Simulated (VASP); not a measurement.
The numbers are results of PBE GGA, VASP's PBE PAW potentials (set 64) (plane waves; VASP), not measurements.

A VASP calculation is set up with these files.

### INCAR
```
SYSTEM = As
PREC = Accurate
ENCUT = 500
EDIFF = 1E-6
NELM = 100
ALGO = Normal
LREAL = .FALSE.
LASPH = .TRUE.
ISMEAR = 1
SIGMA = 0.1
GGA = PE
LMAXMIX = 4
LWAVE = .FALSE.
LCHARG = .FALSE.
IBRION = 2
ISIF = 3
NSW = 40
EDIFFG = -0.02
PSTRESS = 300
```

File POSCAR:
```
As
1
    3.2118057772    -1.8249053872    -0.1113312493
    3.2118057772     1.8249053872    -0.1113312493
    2.2796088112     0.0000000000     2.9089082705
As
2
Direct
  0.2388173539   0.2388173539   0.2388173542
  0.7611826461   0.7611826461   0.7611826458
```

File KPOINTS:
```
Automatic
0
G
 12 12 12
0 0 0
```

POTCAR, in this order: As (PBE.64 set). Program: vasp_std.

The run wrote:

File OSZICAR:
```
       N       E                     dE             d eps       ncg     rms          rms(c)
DAV:   1     0.294205745669E+02    0.29421E+02   -0.44511E+03  3402   0.918E+02
DAV:   2    -0.782902731706E+01   -0.37250E+02   -0.36199E+02  5050   0.126E+02
DAV:   3    -0.888512210127E+01   -0.10561E+01   -0.10498E+01  4019   0.250E+01
DAV:   4    -0.888958307579E+01   -0.44610E-02   -0.44594E-02  4515   0.162E+00
DAV:   5    -0.888958949053E+01   -0.64147E-05   -0.64134E-05  3941   0.526E-02    0.405E+00
DAV:   6    -0.888016999517E+01    0.94195E-02   -0.39514E-03  3889   0.523E-01    0.245E+00
DAV:   7    -0.887652691798E+01    0.36431E-02   -0.84784E-03  3682   0.805E-01    0.904E-02
DAV:   8    -0.887662954298E+01   -0.10262E-03   -0.16417E-04  3805   0.100E-01    0.260E-02
DAV:   9    -0.887665009613E+01   -0.20553E-04   -0.24368E-05  4060   0.420E-02    0.721E-03
DAV:  10    -0.887665033449E+01   -0.23836E-06   -0.20204E-06  3676   0.100E-02
   1 F= -.23182152E+01 E0= -.23183712E+01  d E =-.231822E+01
       N       E                     dE             d eps       ncg     rms          rms(c)
DAV:   1    -0.805354210289E+01    0.82311E+00   -0.11173E+01  3734   0.220E+01    0.352E+00
DAV:   2    -0.782571078063E+01    0.22783E+00   -0.15552E-01  3834   0.323E+00    0.185E+00
DAV:   3    -0.771701972092E+01    0.10869E+00   -0.20026E-01  3819   0.279E+00    0.542E-01
DAV:   4    -0.771689912712E+01    0.12059E-03   -0.12032E-03  3877   0.329E-01    0.275E-01
DAV:   5    -0.771677369802E+01    0.12543E-03   -0.25957E-04  4122   0.126E-01    0.615E-02
DAV:   6    -0.771677090682E+01    0.27912E-05   -0.87388E-06  3777   0.268E-02    0.976E-03
DAV:   7    -0.771677001803E+01    0.88879E-06   -0.30802E-07  1977   0.426E-03
   2 F= -.21537758E+01 E0= -.21538031E+01  d E =0.164439E+00
       N       E                     dE             d eps       ncg     rms          rms(c)
DAV:   1    -0.871342346874E+01   -0.99665E+00   -0.42251E+00  3790   0.125E+01    0.200E+00
DAV:   2    -0.861999119917E+01    0.93432E-01   -0.67785E-02  3759   0.217E+00    0.115E+00
DAV:   3    -0.857613375788E+01    0.43857E-01   -0.87140E-02  3713   0.180E+00    0.202E-01
DAV:   4    -0.857607812577E+01    0.55632E-04   -0.52418E-04  3756   0.214E-01    0.132E-01
DAV:   5    -0.857603511104E+01    0.43015E-04   -0.98548E-05  4145   0.788E-02    0.360E-02
DAV:   6    -0.857603837821E+01   -0.32672E-05   -0.10140E-05  3628   0.255E-02    0.620E-03
DAV:   7    -0.857603898260E+01   -0.60439E-06   -0.30551E-07  1805   0.417E-03
   3 F= -.23840725E+01 E0= -.23840064E+01  d E =-.658573E-01
       N       E                     dE             d eps       ncg     rms          rms(c)
DAV:   1    -0.856662400925E+01    0.94144E-02   -0.92223E-04  3757   0.189E-01    0.293E-02
DAV:   2    -0.856660491677E+01    0.19092E-04   -0.14760E-05  3713   0.313E-02    0.162E-02
DAV:   3    -0.856659740877E+01    0.75080E-05   -0.19089E-05  3724   0.266E-02    0.364E-03
DAV:   4    -0.856659732316E+01    0.85611E-07   -0.11037E-07  1718   0.315E-03
   4 F= -.23841332E+01 E0= -.23840678E+01  d E =-.659180E-01
       N       E                     dE             d eps       ncg     rms          rms(c)
DAV:   1    -0.854660553063E+01    0.19992E-01   -0.26905E-01  3685   0.326E+00    0.181E-01
DAV:   2    -0.854683270904E+01   -0.22718E-03   -0.65865E-03  3844   0.679E-01    0.833E-02
DAV:   3    -0.854663964524E+01    0.19306E-03   -0.33801E-04  3970   0.119E-01    0.214E-02
DAV:   4    -0.854663532049E+01    0.43247E-05   -0.14393E-05  4382   0.272E-02    0.140E-02
DAV:   5    -0.854663434524E+01    0.97525E-06   -0.11354E-06  2202   0.862E-03
   5 F= -.23921736E+01 E0= -.23921424E+01  d E =-.804039E-02
       N       E                     dE             d eps       ncg     rms          rms(c)
DAV:   1    -0.850226420373E+01    0.44371E-01   -0.94304E-01  3765   0.607E+00    0.369E-01
DAV:   2    -0.850308457772E+01   -0.82037E-03   -0.23062E-02  3783   0.127E+00    0.173E-01
DAV:   3    -0.850243258001E+01    0.65200E-03   -0.10915E-03  3948   0.219E-01    0.425E-02
DAV:   4    -0.850241913772E+01    0.13442E-04   -0.45798E-05  4368   0.494E-02    0.262E-02
DAV:   5    -0.850241738516E+01    0.17526E-05   -0.40532E-06  3713   0.167E-02    0.138E-03
DAV:   6    -0.850241739006E+01   -0.49016E-08   -0.33938E-07  1787   0.486E-03
   6 F= -.23999749E+01 E0= -.23999040E+01  d E =-.158416E-01
       N       E                     dE             d eps       ncg     rms          rms(c)
DAV:   1    -0.839864421562E+01    0.10377E+00   -0.38505E+00  3885   0.121E+01    0.766E-01
DAV:   2    -0.840353952935E+01   -0.48953E-02   -0.94245E-02  3794   0.257E+00    0.360E-01
DAV:   3    -0.840160252638E+01    0.19370E-02   -0.28769E-03  3877   0.377E-01    0.870E-02
DAV:   4    -0.840154263023E+01    0.59896E-04   -0.18094E-04  4319   0.995E-02    0.470E-02
DAV:   5    -0.840153966869E+01    0.29615E-05   -0.14951E-05  3750   0.324E-02    0.353E-03
DAV:   6    -0.840153963936E+01    0.29329E-07   -0.12701E-06  2135   0.938E-03
   7 F= -.24025328E+01 E0= -.24024114E+01  d E =-.183995E-01
       N       E                     dE             d eps       ncg     rms          rms(c)
DAV:   1    -0.854128586949E+01   -0.13975E+00   -0.58053E-01  3811   0.473E+00    0.410E-01
DAV:   2    -0.853915814259E+01    0.21277E-02   -0.18478E-02  3723   0.108E+00    0.316E-01
DAV:   3    -0.853702841857E+01    0.21297E-02   -0.35390E-03  3688   0.375E-01    0.399E-02
DAV:   4    -0.853701546056E+01    0.12958E-04   -0.37815E-05  4393   0.515E-02    0.387E-02
DAV:   5    -0.853701725526E+01   -0.17947E-05   -0.33756E-06  3548   0.166E-02    0.906E-04
DAV:   6    -0.853701731336E+01   -0.58099E-07   -0.50068E-08  1849   0.200E-03
   8 F= -.24016472E+01 E0= -.24015908E+01  d E =0.885613E-03
       N       E                     dE             d eps       ncg     rms          rms(c)
DAV:   1    -0.846592349872E+01    0.71094E-01   -0.17871E-01  3810   0.265E+00    0.230E-01
DAV:   2    -0.846523391168E+01    0.68959E-03   -0.54213E-03  3690   0.588E-01    0.173E-01
DAV:   3    -0.846460188999E+01    0.63202E-03   -0.11316E-03  3697   0.213E-01    0.260E-02
DAV:   4    -0.846460083259E+01    0.10574E-05   -0.87493E-06  4409   0.269E-02    0.233E-02
DAV:   5    -0.846459949650E+01    0.13361E-05   -0.10004E-06  2925   0.909E-03    0.104E-03
DAV:   6    -0.846459948124E+01    0.15254E-07   -0.16882E-08  1812   0.119E-03
   9 F= -.24046573E+01 E0= -.24045886E+01  d E =-.212454E-02
```

OUTCAR:
```
------------------------ aborting loop because EDIFF is reached ----------------------------------------
  FORCE on cell =-STRESS in cart. coord.  units (eV):
  Direction    XX          YY          ZZ          XY          YZ          ZX
  --------------------------------------------------------------------------------------
  Total        6.0629476      6.0621864      6.0622523      0.0000000     -0.0000000      0.0002283
  in kB      300.1487850    300.1111020    300.1143636      0.0000000     -0.0000000      0.0113007
  external PRESSURE =       0.1247502 kB  Pullay stress =     300.0000000 kB
  volume of cell :       32.36
      direct lattice vectors                 reciprocal lattice vectors
     3.095483662 -1.788451836 -0.125209076     0.156648532 -0.279571409 -0.120574543
     3.095483662  1.788451836 -0.125209076     0.156648532  0.279571409 -0.120574543
     2.181906731 -0.000000000  2.834698603     0.013838380  0.000000000  0.342119598
 POSITION                                       TOTAL-FORCE (eV/Angst)
 -----------------------------------------------------------------------------------
      2.09532     -0.00000      0.64672        -0.000526      0.000000     -0.000162
      6.27756     -0.00000      1.93756         0.000526     -0.000000      0.000162
 -----------------------------------------------------------------------------------
    total drift:                                0.000000      0.000000      0.000000
  FREE ENERGIE OF THE ION-ELECTRON SYSTEM (eV)
  ---------------------------------------------------
  free  energy   TOTEN  =        -8.4645994812 eV

  energy  without entropy=       -8.4643932340  energy(sigma->0) =       -8.46453073
  enthalpy is  TOTEN    =        -2.4046573041 eV   P V=        6.0599421771

 reached required accuracy - stopping structural energy minimisation
```
(Selected blocks of OUTCAR.)

### CONTCAR
```
As
   1.00000000000000
     3.0954836619534496   -1.7884518360768502   -0.1252090757959510
     3.0954836619534496    1.7884518360768502   -0.1252090757959511
     2.1819067306907032   -0.0000000000000001    2.8346986031092860
  As
     2
Direct
     0.2502504558894982    0.2502504558894982    0.2502504608290490
     0.7497495441104948    0.7497495441104948    0.7497495391709510
```

Energy and stress use the plane-wave basis of the starting cell.

The run starts from As in the a7 structure and relaxes it under an external pressure of 30 GPa. The a7 distortion all but vanishes: the rhombohedral angle ends at about 60° and the internal coordinate at about 0.25, which is the simple cubic structure. Symmetry was kept, so distortions that lower it aren't found.
